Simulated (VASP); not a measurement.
Method: rev-vdW-DF2, VASP's PBE PAW potentials (set 64) (plane waves; VASP).

A VASP calculation is set up with these files.

KPOINTS:
```
Automatic
0
gamma
  14 14 14
```

File POSCAR:
```
TaC
1
    0.0000000000     2.2549761248     2.2549761248
    2.2549761248     0.0000000000     2.2549761248
    2.2549761248     2.2549761248     0.0000000000
Ta C
1 1
Direct
  0.0000000000   0.0000000000   0.0000000000
  0.5000000000   0.5000000000   0.5000000000
```

**INCAR**
```
SYSTEM=TaC
PREC=Accurate; ENCUT=520; LREAL=F
LASPH=T
EDIFF=1E-7; NELM=100; ALGO=Normal
LMAXMIX=6
ISMEAR=1; SIGMA=0.1
GGA=MK; LUSE_VDW=T; AGGAC=0.0
PARAM1=0.1234568; PARAM2=0.7114; ZAB_VDW=-1.8867
ISIF=2
LWAVE=F; LCHARG=F
```

POTCAR, in this order: Ta_pv C (PBE.64 set). Program: vasp_std.

Output

### OSZICAR
```
       N       E                     dE             d eps       ncg     rms          rms(c)
DAV:   1     0.809888369360E+02    0.80989E+02   -0.83218E+03  2296   0.133E+03
DAV:   2    -0.192508326692E+02   -0.10024E+03   -0.96544E+02  2634   0.317E+02
DAV:   3    -0.226183173210E+02   -0.33675E+01   -0.32977E+01  2923   0.518E+01
DAV:   4    -0.226749688949E+02   -0.56652E-01   -0.56385E-01  2676   0.591E+00
DAV:   5    -0.226759375910E+02   -0.96870E-03   -0.96830E-03  3010   0.630E-01    0.234E+01
DAV:   6    -0.192479209490E+02    0.34280E+01   -0.17475E+01  2506   0.321E+01    0.871E+00
DAV:   7    -0.191761242563E+02    0.71797E-01   -0.40964E-01  2564   0.548E+00    0.552E+00
DAV:   8    -0.191522145202E+02    0.23910E-01   -0.82018E-02  2468   0.274E+00    0.462E-01
DAV:   9    -0.191507278682E+02    0.14867E-02   -0.13534E-02  2623   0.743E-01    0.229E-01
DAV:  10    -0.191504395244E+02    0.28834E-03   -0.21684E-03  2627   0.405E-01    0.321E-02
DAV:  11    -0.191504230168E+02    0.16508E-04   -0.80646E-05  2725   0.937E-02    0.184E-02
DAV:  12    -0.191504212973E+02    0.17195E-05   -0.10302E-05  2743   0.333E-02    0.808E-03
DAV:  13    -0.191504210654E+02    0.23186E-06   -0.39798E-07  2556   0.793E-03    0.110E-03
DAV:  14    -0.191504210829E+02   -0.17470E-07   -0.36825E-08  1243   0.161E-03
   1 F= -.19150421E+02 E0= -.19150268E+02  d E =-.459429E-03
```

OUTCAR:
```
------------------------ aborting loop because EDIFF is reached ----------------------------------------
  FORCE on cell =-STRESS in cart. coord.  units (eV):
  Direction    XX          YY          ZZ          XY          YZ          ZX
  --------------------------------------------------------------------------------------
  Total       -1.3128774     -1.3128774     -1.3128774     -0.0000000      0.0000000     -0.0000000
  in kB      -91.7231393    -91.7231393    -91.7231393     -0.0000000      0.0000000     -0.0000000
  external PRESSURE =     -91.7231393 kB  Pullay stress =       0.0000000 kB
  volume of cell :       22.93
      direct lattice vectors                 reciprocal lattice vectors
     0.000000000  2.254976125  2.254976125    -0.221731838  0.221731838  0.221731838
     2.254976125  0.000000000  2.254976125     0.221731838 -0.221731838  0.221731838
     2.254976125  2.254976125  0.000000000     0.221731838  0.221731838 -0.221731838
  FREE ENERGIE OF THE ION-ELECTRON SYSTEM (eV)
  ---------------------------------------------------
  free  energy   TOTEN  =       -19.1504210829 eV

  energy  without entropy=      -19.1499616543  energy(sigma->0) =      -19.15026794
```
(Selected blocks of OUTCAR.)

File OUTCAR:
```
 val. band max:        7.9894477255   @ k =  -0.2143   0.1429   0.0000

 cond. band min:       8.0407959940   @ k =   0.1429   0.0714   0.0000


 Fermi energy:         8.0140293661

 k-point     1 :       0.0000    0.0000    0.0000
  band No.  band energies     occupation
      1     -27.2544      2.00000
      2     -27.2544      2.00000
      3     -27.2544      2.00000
      4      -6.5757      2.00000
      5       6.6519      2.00000
      6       6.6519      2.00000
      7       6.6519      2.00000
      8       7.4705      2.00000
      9       7.4705      2.00000
     10       7.4705      2.00000
     11       8.5452     -0.00000

 k-point     2 :       0.0714    0.0000    0.0000
  band No.  band energies     occupation
      1     -27.2867      2.00000
      2     -27.2577      2.00000
      3     -27.2577      2.00000
      4      -6.4392      2.00000
      5       5.9379      2.00000
      6       6.2992      2.00000
      7       6.2992      2.00000
      8       7.1134      2.00000
      9       7.1134      2.00000
     10       7.8820      2.06847
     11       9.5268     -0.00000

 k-point     3 :       0.1429    0.0000    0.0000
  band No.  band energies     occupation
      1     -27.3763      2.00000
      2     -27.2671      2.00000
      3     -27.2671      2.00000
      4      -6.0427      2.00000
      5       4.7533      2.00000
      6       5.3078      2.00000
      7       5.3078      2.00000
      8       7.3920      2.00000
      9       7.3920      2.00000
     10       8.3134     -0.00019
     11      11.0367      0.00000

 k-point     4 :       0.2143    0.0000    0.0000
  band No.  band energies     occupation
      1     -27.5030      2.00000
      2     -27.2805      2.00000
      3     -27.2805      2.00000
      4      -5.4232      2.00000
      5       3.4802      2.00000
      6       4.3829      2.00000
      7       4.3829      2.00000
      8       7.9679      1.69573
      9       7.9679      1.69573
...
```

Unless said otherwise, spin-orbit coupling is left out, though it shifts the bands of the heavy elements here.

The compound is TaC in the rock salt structure. This cell is one point of a volume scan, at 1.03 of the reference volume. The electron count is odd and the run is not spin-polarised, which forces a metal.
